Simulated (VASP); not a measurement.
Level of theory: PBE GGA with D3 dispersion (Becke-Johnson damping), VASP's PBE PAW potentials (set 64) (plane waves; VASP).

VASP input:

### INCAR
```
SYSTEM = CuAu
PREC = Accurate
ENCUT = 520
EDIFF = 1E-7
NELM = 100
ALGO = Normal
LREAL = .FALSE.
LASPH = .TRUE.
ISMEAR = 0
SIGMA = 0.05
GGA = PE
IVDW = 12
LMAXMIX = 6
LWAVE = .FALSE.
LCHARG = .FALSE.
LORBIT = 11
ICHARG = 11
```

**KPOINTS**
```
k-points along high-symmetry lines
10
Line-mode
Reciprocal
  0.000000   0.000000   0.000000 ! GAMMA
  0.000000   0.500000   0.000000 ! X

  0.000000   0.500000   0.000000 ! X
  0.500000   0.500000   0.000000 ! M

  0.500000   0.500000   0.000000 ! M
  0.000000   0.000000   0.000000 ! GAMMA

  0.000000   0.000000   0.000000 ! GAMMA
  0.000000   0.000000   0.500000 ! Z

  0.000000   0.000000   0.500000 ! Z
  0.000000   0.500000   0.500000 ! R

  0.000000   0.500000   0.500000 ! R
  0.500000   0.500000   0.500000 ! A

  0.500000   0.500000   0.500000 ! A
  0.000000   0.000000   0.500000 ! Z

  0.000000   0.500000   0.000000 ! X
  0.000000   0.500000   0.500000 ! R

  0.500000   0.500000   0.000000 ! M
  0.500000   0.500000   0.500000 ! A
```

**POSCAR**
```
CuAu
1
    2.8444032488     0.0000000000    -0.0000000000
    0.0000000000     2.8444032488    -0.0000000000
    0.0000000000    -0.0000000000     3.5458064917
Cu Au
1 1
Direct
  0.0000000000   1.0000000000   0.0000000000
  0.5000000000   0.5000000000   0.5000000000
```

POTCAR, in this order: Cu Au (PBE.64 set). Program: vasp_std. Read from the step before: CHGCAR.

The run wrote:

### OSZICAR
```
       N       E                     dE             d eps       ncg     rms          rms(c)
DAV:   1     0.134024309395E+03    0.13402E+03   -0.11647E+04  2803   0.213E+03
DAV:   2    -0.158898934366E+01   -0.13561E+03   -0.12781E+03  2756   0.339E+02
DAV:   3    -0.606099368321E+01   -0.44720E+01   -0.43451E+01  3337   0.717E+01
DAV:   4    -0.611074328154E+01   -0.49750E-01   -0.49728E-01  3219   0.644E+00
DAV:   5    -0.611239492792E+01   -0.16516E-02   -0.16516E-02  4064   0.127E+00
DAV:   6    -0.611242353953E+01   -0.28612E-04   -0.28612E-04  3364   0.102E-01
DAV:   7    -0.611242422659E+01   -0.68706E-06   -0.68713E-06  3982   0.147E-02
DAV:   8    -0.611242422784E+01   -0.12556E-08   -0.15562E-08  2463   0.994E-04
   1 F= -.73565414E+01 E0= -.73551212E+01  d E =-.284034E-02
```

OUTCAR:
```
 val. band max:        8.5216761030   @ k =   0.4444   0.4444   0.0000

 cond. band min:       8.5272054631   @ k =   0.0000   0.5000   0.1667



 k-point     1 :       0.0000    0.0000    0.0000
  band No.  band energies     occupation
      1      -0.9429      2.00000
      2       2.3254      2.00000
      3       2.4510      2.00000
      4       4.7672      2.00000
      5       4.7672      2.00000
      6       5.7162      2.00000
      7       6.1851      2.00000
      8       6.8441      2.00000
      9       7.2384      2.00000
     10       7.4593      2.00000
     11       7.4593      2.00000
     12      11.7895      0.00000
     13      18.0528      0.00000
     14      18.4043      0.00000
     15      18.4043      0.00000

 k-point     2 :       0.0000    0.0556    0.0000
  band No.  band energies     occupation
      1      -0.8724      2.00000
      2       2.3619      2.00000
      3       2.4878      2.00000
      4       4.7312      2.00000
      5       4.7843      2.00000
      6       5.6890      2.00000
      7       6.1955      2.00000
      8       6.8374      2.00000
      9       7.2037      2.00000
     10       7.3584      2.00000
     11       7.4429      2.00000
     12      11.9838      0.00000
     13      17.5560      0.00000
     14      18.4307      0.00000
     15      18.5294      0.00000

 k-point     3 :       0.0000    0.1111    0.0000
  band No.  band energies     occupation
      1      -0.6647      2.00000
      2       2.4514      2.00000
      3       2.6139      2.00000
      4       4.6259      2.00000
      5       4.8348      2.00000
      6       5.6094      2.00000
      7       6.2216      2.00000
      8       6.8221      2.00000
      9       7.1095      2.00000
     10       7.1107      2.00000
     11       7.3943      2.00000
     12      12.5109      0.00000
     13      16.4303      0.00000
     14      18.4386      0.00000
     15      18.8944      0.00000

...
```

The density is held fixed in this step, so its total energy and stress have no physical meaning. Unless said otherwise, spin-orbit coupling is left out, though it shifts the bands of the heavy elements here.

The compound is CuAu in the L1_0 structure. It was relaxed first. It is a metal: the "val. band max" and "cond. band min" in the log are only the levels next to the Fermi level at the sampled k-points, not the edges of a gap.
